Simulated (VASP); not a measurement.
# Ag2BrCl (R-3m) in VASP: single point with PBE

Aim: the single point of Ag2BrCl with PBE.

Everything below comes from runs of VASP 6.6.1. Logs are shortened: lines on timing, memory, paths and dates and some standing lists are left out, and cuts for length are marked.

## Step 1: The cell of the first run

It takes space group R-3m (No. 166, trigonal). The conventional cell has a = 4.067 Å, b = 4.067 Å, c = 19.137 Å, α = 90.00°, β = 90.00°, γ = 120.00°. Around Cl (site symmetry -3m) lie 6 Ag at 2.80 Å. Around Br (site symmetry -3m) lie 6 Ag at 2.88 Å. Ag (site symmetry 3m) has 3 Cl at 2.80 Å and 3 Br at 2.88 Å as nearest neighbours.

The cell was built by a generator and needn't be a form met in nature.

## Step 2: Single point, PBE (epitaxial_xy strain +1.3%)

INCAR reads:

```
SYSTEM = Ag2BrCl
PREC = Accurate
ENCUT = 520
EDIFF = 1E-6
ISMEAR = -1
SIGMA = 0.02
LREAL = .FALSE.
LASPH = .TRUE.
NELM = 100
ALGO = Fast
ISIF = 2
LWAVE = .FALSE.
LCHARG = .FALSE.
GGA = PE
NBANDS = 26
```

KPOINTS reads:

```
Automatic mesh
0
G
  8 8 8
  0 0 0
```

POSCAR reads:

```
Ag2BrCl
1.0
    2.0335799139      1.1740879107      6.3791422196
   -2.0335799139      1.1740879107      6.3791422196
    0.0000000000     -2.3481758214      6.3791422196
Cl Br Ag
1 1 2
Direct
    1.0000000000      0.0000000000      0.0000000000
    0.5000000000      0.5000000000      0.5000000000
    0.2538750265      0.2538750265      0.2538750265
    0.7461249735      0.7461249735      0.7461249735
```

Potentials or basis: VASP PAW PBE potentials, release 64 (Cl, Br, Ag).

Launch:

```sh
$ cat potpaw_PBE.64/Cl/POTCAR potpaw_PBE.64/Br/POTCAR potpaw_PBE.64/Ag/POTCAR > POTCAR
$ mpirun -np 1 vasp_std > vasp.out
```

OUTCAR:

```text
SYSTEM = Ag2BrCl
   PREC = Accurate
   ENCUT = 520
   EDIFF = 1E-6
   ISMEAR = -1
   LREAL = .FALSE.
   LASPH = .TRUE.
   NELM = 100
   ISIF = 2
   GGA = PE

 ion  position               nearest neighbor table
   1  0.000  0.000  0.000-   4 2.80   3 2.80   4 2.80   4 2.80   3 2.80   3 2.80
   2  0.500  0.500  0.500-   3 2.88   4 2.88   3 2.88   3 2.88   4 2.88   4 2.88
   3  0.254  0.254  0.254-   1 2.80   1 2.80   1 2.80   2 2.88   2 2.88   2 2.88
   4  0.746  0.746  0.746-   1 2.80   1 2.80   1 2.80   2 2.88   2 2.88   2 2.88

  LATTYP: Found a trigonal (rhomboedric) cell.
 ALAT       =     6.7976014260
 COS(alpha) =     0.8210049215

  Lattice vectors:

 A1 = (   2.0335799139,   1.1740879107,   6.3791422196)
 A2 = (  -2.0335799139,   1.1740879107,   6.3791422196)
 A3 = (   0.0000000000,  -2.3481758214,   6.3791422196)

Analysis of symmetry for initial positions (statically):
=====================================================================
 Subroutine PRICEL returns:
 Original cell was already a primitive cell.

 Routine SETGRP: Setting up the symmetry group for a
 trigonal (rhombohedral) supercell.

 Subroutine GETGRP returns: Found 12 space group operations
 (whereof 12 operations were pure point group operations)
 out of a pool of 12 trial point group operations.

The static configuration has the point symmetry D_3d.

Analysis of symmetry for dynamics (positions and initial velocities):
=====================================================================
 Subroutine PRICEL returns:
 Original cell was already a primitive cell.

 Routine SETGRP: Setting up the symmetry group for a
 trigonal (rhombohedral) supercell.

 Subroutine GETGRP returns: Found 12 space group operations
 (whereof 12 operations were pure point group operations)
 out of a pool of 12 trial point group operations.

The dynamic configuration has the point symmetry D_3d.

 Subroutine INISYM returns: Found 12 space group operations
 (whereof 12 operations are pure point group operations),
 and found     1 'primitive' translations

----------------------------------------------------------------------------------------

                                     Primitive cell

  volume of cell :      91.3851

  direct lattice vectors                    reciprocal lattice vectors
     2.033579914  1.174087911  6.379142220     0.245871823  0.141954163  0.052253629
    -2.033579914  1.174087911  6.379142220    -0.245871823  0.141954163  0.052253629
     0.000000000 -2.348175821  6.379142220     0.000000000 -0.283908326  0.052253629

  length of vectors
     6.797601426  6.797601426  6.797601426     0.288676946  0.288676946  0.288676946

  position of ions in fractional coordinates (direct lattice)
     0.000000000  0.000000000  0.000000000
     0.500000000  0.500000000  0.500000000
     0.253875026  0.253875026  0.253875026
     0.746124974  0.746124974  0.746124974

  ion indices of the primitive-cell ions
   primitive index   ion index
                 1           1
                 2           2
                 3           3
                 4           4

----------------------------------------------------------------------------------------

 KPOINTS: Automatic mesh

Automatic generation of k-mesh.
 Grid dimensions read from file:
 generate k-points for:    8    8    8

 Generating k-lattice:

  Cartesian coordinates                     Fractional coordinates (reciprocal lattice)
     0.030733978  0.017744270  0.006531704     0.125000000  0.000000000  0.000000000
    -0.030733978  0.017744270  0.006531704     0.000000000  0.125000000  0.000000000
     0.000000000 -0.035488541  0.006531704     0.000000000  0.000000000  0.125000000

  Length of vectors
     0.036084618  0.036084618  0.036084618

  Shift w.r.t. Gamma in fractional coordinates (k-lattice)
     0.000000000  0.000000000  0.000000000

 Subroutine IBZKPT returns following result:
 ===========================================

 Found     65 irreducible k-points:

 Following reciprocal coordinates:
            Coordinates               Weight
  0.000000  0.000000  0.000000      1.000000
  0.125000 -0.000000  0.000000      6.000000
  0.250000 -0.000000  0.000000      6.000000
  0.375000 -0.000000  0.000000      6.000000
  0.500000 -0.000000  0.000000      3.000000
  0.125000  0.125000  0.000000      6.000000
[... 16 lines left out ...]
  0.250000  0.125000  0.125000      6.000000
  0.375000  0.125000  0.125000      6.000000
 [... further k-points ...]
   k-points           NKPTS =     65   k-points in BZ     NKDIM =     65   number of bands    NBANDS=     26
   number of dos      NEDOS =    301   number of ions     NIONS =      4
   total plane-waves  NPLWV = 157464
   dimension x,y,z NGX =    54 NGY =   54 NGZ =   54
   dimension x,y,z NGXF=   108 NGYF=  108 NGZF=  108
   ions per type =               1   1   2
   NGX,Y,Z   is equivalent  to a cutoff of  13.21, 13.21, 13.21 a.u.
   NGXF,Y,Z  is equivalent  to a cutoff of  26.41, 26.41, 26.41 a.u.
 SYSTEM =  Ag2BrCl
   PREC   = accura    normal or accurate (medium, high low for compatibility)
   ISTART =      0    job   : 0-new  1-cont  2-samecut
   ICHARG =      2    charge: 1-file 2-atom 10-const
   ISPIN  =      1    spin polarized calculation?
   LNONCOLLINEAR =      F non collinear calculations
   LSORBIT =      F    spin-orbit coupling
   LASPH  =      T    aspherical Exc in radial PAW
   ENCUT  =  520.0 eV  38.22 Ry    6.18 a.u.  12.64 12.64 12.64*2*pi/ulx,y,z
   NELM   =    100;   NELMIN=  2; NELMDL= -5     # of ELM steps
   EDIFF  = 0.1E-05   stopping-criterion for ELM
   LREAL  =      F    real-space projection
   EDIFFG = 0.1E-04   stopping-criterion for IOM
   NSW    =      0    number of steps for IOM
   IBRION =     -1    ionic relax: 0-MD 1-quasi-New 2-CG
   NFREE  =      0    steps in history (QN), initial steepest desc. (CG)
   ISIF   =      2    stress and relaxation
   ISYM   =      2    0-nonsym 1-usesym 2-fastsym
   POTIM  = 0.5000    time-step for ionic-motion
   TEBEG  =    0.0;   TEEND  =   0.0 temperature during run
   PSTRESS=    0.0 pullay stress
   NELECT =      36.0000    total number of electrons
   NUPDOWN=      -1.0000    fix difference up-down
   EMIN   =  10.00;   EMAX   =-10.00  energy-range for DOS
   EFERMI =   0.00;   METHOD = LEGACY
   ISMEAR =    -1;   SIGMA  =   0.02  broadening in eV -4-tet -1-fermi 0-gaus
   EFERMI_NEDOS =   21; number of points for ismear=-14 and -15
   IALGO  =     68    algorithm
   IMIX   =      4    mixing-type and parameters
     AMIX     =   0.40;   BMIX     =  1.00
     AMIX_MAG =   1.60;   BMIX_MAG =  1.00
  volume/ion in A,a.u.               =      22.85       154.17
  Fermi-wavevector in a.u.,A,eV,Ry     =   1.200099  2.267859 19.595634  1.440238
  Thomas-Fermi vector in A             =   2.335944
   LORBIT       =      0    0 simple, 1 ext, 2 COOP (PROOUT), +10 PAW based schemes
   GGA     = PE    functional components
   LHFCALC =     F    Hartree Fock is set to
   AEXX    =    0.0000 exact exchange contribution
   IVDW    =     0    specifies the selected vdW correction
   LEPSILON=     F    determine dielectric tensor
   LRPA    =     F    only Hartree local field effects (RPA)
 non-spin polarized calculation
 RMM-DIIS sequential band-by-band and
  energy-cutoff  :      520.00
  volume of cell :       91.39
 maximum number of plane-waves:      2486
 NGX is ok and might be reduce to    54
   NGX = 25   NGY = 25   NGZ = 25

 number of electron      36.0000000 magnetization

 Free energy of the ion-electron system (eV)
  ---------------------------------------------------
  ext. energy  EPLUGINS =         0.00000000
  ---------------------------------------------------
  free energy    TOTEN  =       -10.37998325 eV

  energy without entropy =      -10.37998325  energy(sigma->0) =      -10.37998325

 E-fermi :   3.9218     XC(G=0):  -9.8308

 val. band max:        3.5468210587   @ k =   0.0000   0.0000   0.0000
 cond. band min:       4.2684674601   @ k =   0.0000   0.0000   0.0000
 fundamental gap:      0.7216464014
 Fermi energy:         3.9217518756

 k-point     1 :       0.0000    0.0000    0.0000
  band No.  band energies     occupation
      1     -11.5306      2.00000
      2     -10.9952      2.00000
      3      -1.5662      2.00000
      4      -0.6646      2.00000
      5      -0.6646      2.00000
      6       0.9186      2.00000
[... 18 lines left out ...]
     25      13.7273      0.00000
     26      14.2018      0.00000

 k-point     2 :       0.1250   -0.0000    0.0000
  band No.  band energies     occupation
      1     -11.4854      2.00000
      2     -10.9850      2.00000
      3      -1.4222      2.00000
      4      -0.6319      2.00000
      5      -0.6196      2.00000
      6       0.2780      2.00000
[... 18 lines left out ...]
     25      13.3633      0.00000
     26      13.5053      0.00000

 k-point     3 :       0.2500   -0.0000    0.0000
  band No.  band energies     occupation
      1     -11.3771      2.00000
      2     -10.9548      2.00000
      3      -1.1064      2.00000
      4      -0.6650      2.00000
      5      -0.5516      2.00000
      6      -0.3356      2.00000
[... 18 lines left out ...]
     25      11.8694      0.00000
     26      12.8159      0.00000

 k-point     4 :       0.3750   -0.0000    0.0000
  band No.  band energies     occupation
      1     -11.2718      2.00000
      2     -10.9146      2.00000
      3      -1.0607      2.00000
      4      -0.8132      2.00000
      5      -0.4654      2.00000
      6      -0.4227      2.00000
[... 18 lines left out ...]
     25      12.1712      0.00000
     26      12.5927      0.00000

 k-point     5 :       0.5000   -0.0000    0.0000
  band No.  band energies     occupation
      1     -11.2300      2.00000
      2     -10.8940      2.00000
      3      -1.0919      2.00000
      4      -0.8646      2.00000
      5      -0.4393      2.00000
      6      -0.4238      2.00000
[... 18 lines left out ...]
     25      12.2493      0.00000
     26      12.6115      0.00000

 k-point     6 :       0.1250    0.1250    0.0000
  band No.  band energies     occupation
      1     -11.4812      2.00000
      2     -10.9901      2.00000
      3      -1.3954      2.00000
      4      -0.6411      2.00000
      5      -0.5838      2.00000
      6       0.4639      2.00000
[... 427 lines left out ...]
 k-point    21 :       0.5000    0.5000    0.0000
  band No.  band energies     occupation
      1     -11.2302      2.00000
      2     -10.8917      2.00000
      3      -1.6291      2.00000
      4      -0.6834      2.00000
      5      -0.6147      2.00000
      6      -0.4302      2.00000
[... 18 lines left out ...]
     25      12.3514      0.00000
     26      14.5611      0.00000

 k-point    22 :       0.1250    0.1250    0.1250
  band No.  band energies     occupation
      1     -11.5171      2.00000
      2     -11.0117      2.00000
      3      -1.4920      2.00000
      4      -0.6359      2.00000
      5      -0.6359      2.00000
      6       0.7731      2.00000
[... 18 lines left out ...]
     25      13.6910      0.00000
     26      13.6910      0.00000

 k-point    23 :       0.2500    0.1250    0.1250
  band No.  band energies     occupation
      1     -11.4664      2.00000
      2     -11.0078      2.00000
      3      -1.3443      2.00000
      4      -0.6274      2.00000
      5      -0.5334      2.00000
      6       0.0321      2.00000
[... 18 lines left out ...]
     25      12.8912      0.00000
     26      13.3246      0.00000

 k-point    24 :       0.3750    0.1250    0.1250
  band No.  band energies     occupation
      1     -11.3618      2.00000
      2     -10.9721      2.00000
      3      -1.1711      2.00000
      4      -0.7318      2.00000
      5      -0.5852      2.00000
      6      -0.2288      2.00000
[... 18 lines left out ...]
     25      11.8709      0.00000
     26      13.0885      0.00000

 [... further k-points ...]

------------------------ aborting loop because EDIFF is reached ----------------------------------------

  FORCE on cell =-STRESS in cart. coord.  units (eV):
  Direction    XX          YY          ZZ          XY          YZ          ZX
  --------------------------------------------------------------------------------------
  -------------------------------------------------------------------------------------
  Total        0.5053912      0.5053912      0.7334911      0.0000000      0.0000000      0.0000000
  in kB        8.8605938      8.8605938     12.8596757      0.0000000      0.0000000      0.0000000
  external PRESSURE =      10.1936211 kB  Pullay stress =       0.0000000 kB

 VOLUME and BASIS-vectors are now :
 -----------------------------------------------------------------------------
  energy-cutoff  :      520.00
  volume of cell :       91.39
      direct lattice vectors                 reciprocal lattice vectors
     2.033579914  1.174087911  6.379142220     0.245871823  0.141954163  0.052253629
    -2.033579914  1.174087911  6.379142220    -0.245871823  0.141954163  0.052253629
     0.000000000 -2.348175821  6.379142220     0.000000000 -0.283908326  0.052253629

 POSITION                                       TOTAL-FORCE (eV/Angst)
 -----------------------------------------------------------------------------------
      0.00000      0.00000      0.00000         0.000000      0.000000      0.000000
      0.00000      0.00000      9.56871         0.000000     -0.000000      0.000000
      0.00000      0.00000      4.85851         0.000000      0.000000     -0.033918
      0.00000      0.00000     14.27891         0.000000      0.000000      0.033918
 -----------------------------------------------------------------------------------
    total drift:                               -0.000000     -0.000000      0.000000

  FREE ENERGIE OF THE ION-ELECTRON SYSTEM (eV)
  ---------------------------------------------------
  free  energy   TOTEN  =       -10.3799832516 eV

  energy  without entropy=      -10.3799832515  energy(sigma->0) =      -10.37998325
```

Wall time 3.4 min (1 thread of Intel Xeon 6975P-C (Granite Rapids), shared host); peak memory 0.49 GiB.

Results:

```
Free energy            : -10.3800 eV
Pressure               : 1.0 GPa
Largest force          : 0.034 eV/Å
Band gap on the k mesh : 0.72 eV, direct
```

Forces on the atoms (eV/Å):
```
Cl   0.000  0.000  0.000
Br   0.000  0.000  0.000
Ag   0.000  0.000 -0.034
Ag   0.000  0.000  0.034
```

Stress tensor (GPa, compression positive):
```
0.89 0.00 0.00
0.00 0.89 0.00
0.00 0.00 1.29
```

Levels at points of the mesh, in eV from the valence-band top:
| k point | band 16 | band 17 | band 18 | band 19 | band 20 | band 21 |
| --- | --- | --- | --- | --- | --- | --- |
| (0.00, 0.00, 0.00) | -1.90 | 0.00 | 0.00 | 0.72 | 3.88 | 6.59 |
| (0.50, 0.00, 0.00) | -1.22 | -1.05 | -0.88 | 3.47 | 3.85 | 6.37 |
| (0.50, 0.50, 0.00) | -1.96 | -0.08 | -0.02 | 1.97 | 4.03 | 6.27 |
| (0.50, 0.50, 0.50) | -0.99 | -0.60 | -0.60 | 2.83 | 2.87 | 7.51 |

A k mesh can miss the band edges.
